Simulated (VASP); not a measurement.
Calculation: PBEsol GGA, VASP's PBE PAW potentials (set 64) (plane waves; VASP).

Input for VASP

File KPOINTS:
```
Automatic mesh
0
G
9 9 5
0 0 0
```

File POSCAR:
```
SiC
5.0506180
  0.6093253528   0.0000000000   0.0000000000
 -0.3046626764   0.5276912866   0.0000000000
  0.0000000000   0.0000000000   1.0000000785
Si C
2 2
Direct
  0.3333330000   0.6666670000   0.4375000000
  0.6666670000   0.3333330000   0.9375000000
  0.3333330000   0.6666670000   0.9375000000
  0.6666670000   0.3333330000   0.4375000000
```

INCAR:
```
SYSTEM = SiC
PREC = Accurate; ENCUT = 520; LREAL = F
LASPH = T
EDIFF = 1E-7; NELM = 100; ALGO = Normal
ISMEAR = 0; SIGMA = 0.01
GGA = PS
ISIF = 2
LWAVE = F; LCHARG = F
DIPOL = 0.123 0.137 0.151
LCALCPOL = T
```

POTCAR, in this order: Si C (PBE.64 set). Program: vasp_std.

What VASP printed:

**OSZICAR**
```
       N       E                     dE             d eps       ncg     rms          rms(c)
DAV:   1     0.385258887539E+02    0.38526E+02   -0.75408E+03   864   0.120E+03
DAV:   2    -0.307108569188E+02   -0.69237E+02   -0.64027E+02  1172   0.193E+02
DAV:   3    -0.342604719487E+02   -0.35496E+01   -0.35236E+01  1136   0.443E+01
DAV:   4    -0.343098387316E+02   -0.49367E-01   -0.49277E-01  1092   0.581E+00
DAV:   5    -0.343107365932E+02   -0.89786E-03   -0.89736E-03  1104   0.725E-01    0.136E+01
DAV:   6    -0.300947602361E+02    0.42160E+01   -0.11938E+01  1024   0.222E+01    0.593E+00
DAV:   7    -0.299440444068E+02    0.15072E+00   -0.94311E-01  1108   0.670E+00    0.253E+00
DAV:   8    -0.299139910751E+02    0.30053E-01   -0.52783E-02   996   0.174E+00    0.538E-01
DAV:   9    -0.299119579552E+02    0.20331E-02   -0.57196E-03  1068   0.575E-01    0.147E-01
DAV:  10    -0.299120714381E+02   -0.11348E-03   -0.42502E-04  1004   0.163E-01    0.527E-02
DAV:  11    -0.299120786321E+02   -0.71941E-05   -0.26391E-05  1076   0.470E-02    0.105E-02
DAV:  12    -0.299120783174E+02    0.31470E-06   -0.31151E-06  1032   0.123E-02    0.114E-03
DAV:  13    -0.299120784123E+02   -0.94896E-07   -0.10372E-07   752   0.270E-03
   1 F= -.29912078E+02 E0= -.29912078E+02  d E =-.745127E-27
```

File OUTCAR:
```
------------------------ aborting loop because EDIFF is reached ----------------------------------------
  FORCE on cell =-STRESS in cart. coord.  units (eV):
  Direction    XX          YY          ZZ          XY          YZ          ZX
  --------------------------------------------------------------------------------------
  Total        4.3507370      4.3507379     -0.1861428      0.0000000      0.0000000      0.0000000
  in kB      168.2715309    168.2715641     -7.1993627      0.0000000      0.0000000      0.0000000
  external PRESSURE =     109.7812441 kB  Pullay stress =       0.0000000 kB
  volume of cell :       41.43
      direct lattice vectors                 reciprocal lattice vectors
     3.077469595  0.000000000  0.000000000     0.324942284  0.187605497  0.000000000
    -1.538734797  2.665167111  0.000000000     0.000000000  0.375210994  0.000000000
     0.000000000  0.000000000  5.050618397     0.000000000  0.000000000  0.197995556
 POSITION                                       TOTAL-FORCE (eV/Angst)
 -----------------------------------------------------------------------------------
     -0.00000      1.77678      2.20965        -0.000000      0.000000      0.000000
      1.53874      0.88839      4.73495         0.000000     -0.000000      0.000000
     -0.00000      1.77678      4.73495         0.000000      0.000000     -0.000000
      1.53874      0.88839      2.20965        -0.000000      0.000000      0.000000
 -----------------------------------------------------------------------------------
    total drift:                                0.000175     -0.000101      0.000040
  FREE ENERGIE OF THE ION-ELECTRON SYSTEM (eV)
  ---------------------------------------------------
  free  energy   TOTEN  =       -29.9120784123 eV

  energy  without entropy=      -29.9120784123  energy(sigma->0) =      -29.91207841

            Ionic dipole moment: p[ion]=(    -2.68355    -5.84205     2.94956 ) |e| Angst

 Total electronic dipole moment: p[elc]=(    -0.00000    -0.00001    -5.05062 ) |e| Angst
```
(Selected blocks of OUTCAR.)

The structure comes from a computed database's SiC entry (P6_3mc); how it stands against other phases isn't given here. It was relaxed first. The relaxed cell has space group P6_3/mmc.
